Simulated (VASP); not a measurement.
Level of theory: PBE GGA, VASP's PBE PAW potentials (set 64) (plane waves; VASP).

VASP input:

File KPOINTS:
```
kpoints
0
Gamma
7 7 2
```

### INCAR
```
# general
SYSTEM   =  WSe2
PREC     =  Accurate
ENCUT    =  400
LREAL    =  .FALSE.
LASPH    =  .TRUE.   # aspherical one-centre terms

# electronic loop
EDIFF    =  1E-6   # SCF stop (eV)
NELM     =  100   # most electronic steps
ALGO     =  Normal   # blocked Davidson
LMAXMIX  =  6

# smearing
ISMEAR   =  0   # Gaussian
SIGMA    =  0.05   # width (eV)

# functional
GGA      =  PE

# ions
IBRION   =  2   # conjugate gradients
NSW      =  60
ISIF     =  3   # ions, shape and volume
EDIFFG   =  -0.02   # ionic stop

# output
LWAVE    =  .FALSE.
LCHARG   =  .FALSE.
```

File POSCAR:
```
WSe2
1.0
  1.6627213983  -2.8799176032   0.0000000000
  1.6627213983   2.8799176032   0.0000000000
  0.0000000000   0.0000000000  14.0033314331
W Se
2 4
Cartesian
  1.6627213983   0.9599744543   3.5008328583
  1.6627213983  -0.9599744543  10.5024985748
  1.6627213983   0.9599744543  12.1818085165
  1.6627213983  -0.9599744543   5.1801428000
  1.6627213983  -0.9599744543   1.8215229166
  1.6627213983   0.9599744543   8.8231886331
```

POTCAR, in this order: W_sv Se (PBE.64 set). Program: vasp_std.

Output

OSZICAR:
```
...
DAV:   3    -0.432455725409E+02    0.18574E-03   -0.68692E-04  1142   0.117E-01    0.438E-02
DAV:   4    -0.432455181926E+02    0.54348E-04   -0.17575E-04  1097   0.725E-02    0.315E-02
DAV:   5    -0.432455158317E+02    0.23609E-05   -0.12723E-05  1285   0.202E-02    0.149E-02
DAV:   6    -0.432455139847E+02    0.18471E-05   -0.64342E-06  1090   0.112E-02    0.265E-03
DAV:   7    -0.432455139576E+02    0.27024E-07   -0.97991E-07   608   0.618E-03
   5 F= -.43245514E+02 E0= -.43245514E+02  d E =-.368261E-03
       N       E                     dE             d eps       ncg     rms          rms(c)
DAV:   1    -0.432576070050E+02   -0.12093E-01   -0.42244E-01  1020   0.443E+00    0.713E-01
DAV:   2    -0.432486716263E+02    0.89354E-02   -0.69445E-02  1188   0.163E+00    0.294E-01
DAV:   3    -0.432469924086E+02    0.16792E-02   -0.62793E-03  1150   0.354E-01    0.132E-01
DAV:   4    -0.432465114413E+02    0.48097E-03   -0.15769E-03  1090   0.215E-01    0.933E-02
DAV:   5    -0.432464954212E+02    0.16020E-04   -0.12515E-04  1342   0.633E-02    0.468E-02
DAV:   6    -0.432464831361E+02    0.12285E-04   -0.57801E-05  1182   0.334E-02    0.761E-03
DAV:   7    -0.432464825147E+02    0.62137E-06   -0.99498E-06  1146   0.181E-02
   6 F= -.43246483E+02 E0= -.43246483E+02  d E =-.133682E-02
       N       E                     dE             d eps       ncg     rms          rms(c)
DAV:   1    -0.432920943875E+02   -0.45611E-01   -0.16797E+00  1027   0.884E+00    0.142E+00
DAV:   2    -0.432567157000E+02    0.35379E-01   -0.28020E-01  1195   0.328E+00    0.590E-01
DAV:   3    -0.432499031367E+02    0.68126E-02   -0.25838E-02  1157   0.715E-01    0.264E-01
DAV:   4    -0.432479649985E+02    0.19381E-02   -0.63400E-03  1090   0.428E-01    0.187E-01
DAV:   5    -0.432479054266E+02    0.59572E-04   -0.51096E-04  1342   0.127E-01    0.953E-02
DAV:   6    -0.432478585223E+02    0.46904E-04   -0.24410E-04  1285   0.686E-02    0.149E-02
DAV:   7    -0.432478557871E+02    0.27352E-05   -0.38037E-05  1111   0.342E-02    0.579E-03
DAV:   8    -0.432478575371E+02   -0.17500E-05   -0.20848E-06   987   0.900E-03    0.330E-03
DAV:   9    -0.432478574960E+02    0.41126E-07   -0.36212E-07   671   0.334E-03
   7 F= -.43247857E+02 E0= -.43247857E+02  d E =-.271180E-02
       N       E                     dE             d eps       ncg     rms          rms(c)
DAV:   1    -0.434230584091E+02   -0.17520E+00   -0.66267E+00  1034   0.176E+01    0.285E+00
DAV:   2    -0.432850776767E+02    0.13798E+00   -0.11314E+00  1217   0.658E+00    0.119E+00
DAV:   3    -0.432570264390E+02    0.28051E-01   -0.10977E-01  1171   0.146E+00    0.526E-01
DAV:   4    -0.432491452113E+02    0.78812E-02   -0.25588E-02  1083   0.862E-01    0.379E-01
DAV:   5    -0.432488901544E+02    0.25506E-03   -0.21310E-03  1375   0.253E-01    0.194E-01
DAV:   6    -0.432487027091E+02    0.18745E-03   -0.10420E-03  1263   0.139E-01    0.306E-02
DAV:   7    -0.432486917913E+02    0.10918E-04   -0.15636E-04  1104   0.697E-02    0.129E-02
DAV:   8    -0.432486990468E+02   -0.72555E-05   -0.98861E-06  1018   0.188E-02    0.733E-03
DAV:   9    -0.432486990893E+02   -0.42476E-07   -0.23507E-06   921   0.717E-03
   8 F= -.43248699E+02 E0= -.43248699E+02  d E =-.355339E-02
       N       E                     dE             d eps       ncg     rms          rms(c)
DAV:   1    -0.432488242908E+02   -0.12524E-03   -0.24334E-03  1020   0.306E-01    0.424E-02
DAV:   2    -0.432487867904E+02    0.37500E-04   -0.30891E-04  1169   0.107E-01    0.195E-02
DAV:   3    -0.432487800695E+02    0.67209E-05   -0.21770E-05  1058   0.219E-02    0.980E-03
DAV:   4    -0.432487776354E+02    0.24340E-05   -0.75159E-06   990   0.145E-02    0.603E-03
DAV:   5    -0.432487774573E+02    0.17810E-06   -0.46577E-07   559   0.473E-03
   9 F= -.43248777E+02 E0= -.43248777E+02  d E =-.783680E-04
       N       E                     dE             d eps       ncg     rms          rms(c)
DAV:   1    -0.432494218120E+02   -0.64418E-03   -0.21831E-02  1020   0.915E-01    0.126E-01
DAV:   2    -0.432490884585E+02    0.33335E-03   -0.27749E-03  1177   0.322E-01    0.583E-02
DAV:   3    -0.432490295129E+02    0.58946E-04   -0.19510E-04  1124   0.654E-02    0.300E-02
DAV:   4    -0.432490085020E+02    0.21011E-04   -0.66315E-05  1090   0.415E-02    0.185E-02
DAV:   5    -0.432490077911E+02    0.71093E-06   -0.38449E-06  1040   0.110E-02
  10 F= -.43249008E+02 E0= -.43249008E+02  d E =-.308702E-03
       N       E                     dE             d eps       ncg     rms          rms(c)
DAV:   1    -0.432511122818E+02   -0.21038E-02   -0.87380E-02  1020   0.183E+00    0.252E-01
DAV:   2    -0.432497703702E+02    0.13419E-02   -0.11132E-02  1177   0.645E-01    0.117E-01
DAV:   3    -0.432495340137E+02    0.23636E-03   -0.78229E-04  1153   0.131E-01    0.602E-02
DAV:   4    -0.432494497214E+02    0.84292E-04   -0.26666E-04  1090   0.831E-02    0.371E-02
DAV:   5    -0.432494477382E+02    0.19832E-05   -0.16208E-05  1284   0.221E-02    0.168E-02
DAV:   6    -0.432494469602E+02    0.77798E-06   -0.49176E-06  1036   0.996E-03
  11 F= -.43249447E+02 E0= -.43249447E+02  d E =-.747871E-03
       N       E                     dE             d eps       ncg     rms          rms(c)
DAV:   1    -0.432568178178E+02   -0.73701E-02   -0.34797E-01  1020   0.365E+00    0.504E-01
DAV:   2    -0.432515225697E+02    0.52952E-02   -0.44358E-02  1177   0.129E+00    0.233E-01
DAV:   3    -0.432505856430E+02    0.93693E-03   -0.31201E-03  1146   0.262E-01    0.121E-01
DAV:   4    -0.432502507633E+02    0.33488E-03   -0.10513E-03  1090   0.164E-01    0.742E-02
DAV:   5    -0.432502436545E+02    0.71087E-05   -0.65175E-05  1398   0.440E-02    0.339E-02
DAV:   6    -0.432502410726E+02    0.25819E-05   -0.19943E-05  1141   0.193E-02    0.431E-03
DAV:   7    -0.432502409250E+02    0.14768E-06   -0.34580E-06   926   0.106E-02
  12 F= -.43250241E+02 E0= -.43250241E+02  d E =-.154184E-02
       N       E                     dE             d eps       ncg     rms          rms(c)
DAV:   1    -0.432775663978E+02   -0.27325E-01   -0.13881E+00  1020   0.729E+00    0.101E+00
DAV:   2    -0.432566206189E+02    0.20946E-01   -0.17720E-01  1177   0.258E+00    0.469E-01
DAV:   3    -0.432528826302E+02    0.37380E-02   -0.12377E-02  1146   0.523E-01    0.244E-01
DAV:   4    -0.432515302691E+02    0.13524E-02   -0.41652E-03  1097   0.325E-01    0.149E-01
DAV:   5    -0.432514985758E+02    0.31693E-04   -0.26681E-04  1382   0.884E-02    0.694E-02
DAV:   6    -0.432514893691E+02    0.92067E-05   -0.82032E-05  1262   0.394E-02    0.832E-03
DAV:   7    -0.432514885185E+02    0.85061E-06   -0.13490E-05  1132   0.196E-02    0.388E-03
DAV:   8    -0.432514901167E+02   -0.15982E-05   -0.16693E-06   895   0.689E-03    0.141E-03
DAV:   9    -0.432514900897E+02    0.26945E-07   -0.13639E-07   580   0.197E-03
  13 F= -.43251490E+02 E0= -.43251490E+02  d E =-.279100E-02
       N       E                     dE             d eps       ncg     rms          rms(c)
DAV:   1    -0.433549074926E+02   -0.10342E+00   -0.55006E+00  1020   0.145E+01    0.204E+00
DAV:   2    -0.432731538035E+02    0.81754E-01   -0.70628E-01  1192   0.517E+00    0.942E-01
DAV:   3    -0.432582864387E+02    0.14867E-01   -0.49115E-02  1139   0.104E+00    0.499E-01
DAV:   4    -0.432528118722E+02    0.54746E-02   -0.16126E-02  1097   0.629E-01    0.302E-01
DAV:   5    -0.432526189621E+02    0.19291E-03   -0.11865E-03  1350   0.183E-01    0.144E-01
DAV:   6    -0.432525892710E+02    0.29691E-04   -0.34689E-04  1248   0.823E-02    0.161E-02
DAV:   7    -0.432525861994E+02    0.30716E-05   -0.57296E-05  1146   0.397E-02    0.845E-03
DAV:   8    -0.432525927393E+02   -0.65398E-05   -0.78592E-06   969   0.146E-02    0.275E-03
DAV:   9    -0.432525927792E+02   -0.39924E-07   -0.61880E-07   741   0.384E-03
  14 F= -.43252593E+02 E0= -.43252593E+02  d E =-.389369E-02
```

OUTCAR:
```
------------------------ aborting loop because EDIFF is reached ----------------------------------------
  FORCE on cell =-STRESS in cart. coord.  units (eV):
  Direction    XX          YY          ZZ          XY          YZ          ZX
  --------------------------------------------------------------------------------------
  Total       -0.0712245     -0.0712244      0.0293611      0.0000000     -0.0000000      0.0000000
  in kB       -0.8081637     -0.8081635      0.3331515      0.0000000     -0.0000000      0.0000000
  external PRESSURE =      -0.4277252 kB  Pullay stress =       0.0000000 kB
  volume of cell :      141.20
      direct lattice vectors                 reciprocal lattice vectors
     1.661963877 -2.878605539 -0.000000000     0.300848897 -0.173695212 -0.000000000
     1.661963877  2.878605539 -0.000000000     0.300848897  0.173695212  0.000000000
    -0.000000000 -0.000000000 14.757291654     0.000000000  0.000000000  0.067763112
 POSITION                                       TOTAL-FORCE (eV/Angst)
 -----------------------------------------------------------------------------------
      1.66196      0.95954      3.68932         0.000000      0.000000      0.000000
      1.66196     -0.95954     11.06797         0.000000     -0.000000      0.000000
      1.66196      0.95954     12.74724        -0.000000     -0.000000      0.003113
      1.66196     -0.95954      5.36859         0.000000     -0.000000      0.003113
      1.66196     -0.95954      2.01005         0.000000     -0.000000     -0.003113
      1.66196      0.95954      9.38870        -0.000000      0.000000     -0.003113
 -----------------------------------------------------------------------------------
    total drift:                               -0.000148      0.001118     -0.000034
  FREE ENERGIE OF THE ION-ELECTRON SYSTEM (eV)
  ---------------------------------------------------
  free  energy   TOTEN  =       -43.2525927792 eV

  energy  without entropy=      -43.2525927792  energy(sigma->0) =      -43.25259278

 reached required accuracy - stopping structural energy minimisation
```
(Selected blocks of OUTCAR.)

### CONTCAR
```
WSe2
   1.00000000000000
     1.6619638772588345   -2.8786055388039542   -0.0000000000000000
     1.6619638772588345    2.8786055388039542   -0.0000000000000000
    -0.0000000000000000   -0.0000000000000000   14.7572916539164627
  W               Se
     2     4
Direct
     0.3333330000000032    0.6666669999999968    0.2500000000000000
     0.6666669999999968    0.3333330000000032    0.7500000000000000
     0.3333330000000032    0.6666669999999968    0.8637925978602343
     0.6666669999999968    0.3333330000000032    0.3637925978602343
     0.6666669999999968    0.3333330000000032    0.1362074021397657
     0.3333330000000032    0.6666669999999968    0.6362074021397657
```

File OUTCAR:
```
 val. band max:        4.4144198217   @ k =   0.0000   0.0000   0.0000

 cond. band min:       5.9644368771   @ k =   0.1429   0.1429   0.0000


 Fermi energy:         4.8039809286

 k-point     1 :       0.0000    0.0000    0.0000
  band No.  band energies     occupation
      1     -69.6593      2.00000
      2     -69.6593      2.00000
      3     -33.8738      2.00000
      4     -33.8738      2.00000
      5     -33.7755      2.00000
      6     -33.7755      2.00000
      7     -33.7755      2.00000
      8     -33.7755      2.00000
      9     -10.2659      2.00000
     10     -10.2245      2.00000
     11      -9.0539      2.00000
     12      -8.9800      2.00000
     13      -1.8477      2.00000
     14      -1.5237      2.00000
     15       1.8040      2.00000
     16       2.0933      2.00000
     17       2.0933      2.00000
     18       2.0956      2.00000
     19       2.0956      2.00000
     20       2.8356      2.00000
     21       3.1909      2.00000
     22       3.1910      2.00000
     23       3.1981      2.00000
     24       3.1981      2.00000
     25       3.8588      2.00000
     26       4.4144      2.00000
     27       7.3108      0.00000
     28       7.3109      0.00000
     29       7.3193      0.00000
     30       7.3194      0.00000
     31       7.4645      0.00000

 k-point     2 :       0.1429   -0.0000    0.0000
  band No.  band energies     occupation
      1     -69.6577      2.00000
      2     -69.6576      2.00000
      3     -33.8664      2.00000
      4     -33.8664      2.00000
      5     -33.8146      2.00000
      6     -33.8146      2.00000
      7     -33.7847      2.00000
      8     -33.7847      2.00000
      9      -9.9779      2.00000
     10      -9.9371      2.00000
     11      -8.9064      2.00000
     12      -8.8385      2.00000
     13      -1.4779      2.00000
     14      -1.1555      2.00000
     15       1.2738      2.00000
     16       1.2815      2.00000
     17       1.4142      2.00000
...
```

Energy and stress use the plane-wave basis of the starting cell. Without a dispersion term in the relaxation, distances and binding between the weakly bound layers, chains or molecules are unreliable, and so is what depends on them. Unless said otherwise, spin-orbit coupling is left out, though it shifts the bands of the heavy elements here. The band edges printed are those of the 7×7×2 mesh only. It misses K and the exact conduction-band minimum between Γ and K, so the gap read from them is an upper bound at this level.

The compound is WSe2 in the 2H layered structure. This run relaxes it, but it stopped on the small forces on the atoms while the energy was still falling and the cell still expanding. The final c is thus where this pass ended, not a converged PBE minimum. Symmetry was kept, so distortions that lower it aren't found. The start is the result of an earlier pass.
